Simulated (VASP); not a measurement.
Set up this calculation in VASP 6.6.1, as the native input.

```
Task                   : single point
Functional             : PBE
Dispersion             : D4
Potentials or basis    : VASP PAW PBE potentials, release 64 (Cu, C)
Cutoff                 : 520 eV
k mesh                 : 12 × 12 × 1
Occupations            : fermi-dirac, width 0.05 eV
Spin                   : no spin polarisation
Further INCAR settings : ALGO = Normal; EDIFF = 1e-06; NBANDS = 40
```

The structure of Cu5C2 lies in POSCAR:

```
Cu5C2
1.0
    2.5560000000      0.0000000000      0.0000000000
   -1.2780000000      2.2135609321      0.0000000000
    0.0000000000      0.0000000000     24.7480000000
Cu C
5 2
Direct
    0.0000000000      0.0000000000      0.2626474867
    0.3333333333      0.6666666667      0.3469775335
    0.6666666667      0.3333333333      0.4313075804
    0.0000000000      0.0000000000      0.5156376273
    0.3333333333      0.6666666667      0.5999676742
    0.3333333333      0.6666666667      0.7373525133
    0.6666666667      0.3333333333      0.7373525133
```

The cell was built by a generator and needn't be a form met in nature.

One way to write it, as run:

INCAR

```
SYSTEM = Cu5C2
ALGO = Normal
EDIFF = 1E-6
ENCUT = 520
GGA = PE
ISIF = 2
ISMEAR = -1
IVDW = 13
LASPH = .True.
LCHARG = .False.
LREAL = .False.
LWAVE = .False.
NBANDS = 40
NELM = 80
PREC = Accurate
SIGMA = 0.05
```

KPOINTS

```
k-points
0
Gamma
  12 12 1
  0 0 0
```

Potentials or basis: VASP PAW PBE potentials, release 64 (Cu, C).

Command:

```console
$ cat potpaw_PBE.64/Cu/POTCAR potpaw_PBE.64/C/POTCAR > POTCAR
$ mpirun -np 1 vasp_std > vasp.out
```

It gave:

```yaml
Largest_force: 0.160 eV/Å
Band_gap_on_the_k_mesh: none (metal or under the smearing width)
Dispersion_energy_per_atom: -0.381 eV
```

Wall time 110 s on 1 thread of Intel(R) Xeon(R) 6975P-C (Granite Rapids), with other jobs on the host, peak memory 0.3 GiB.
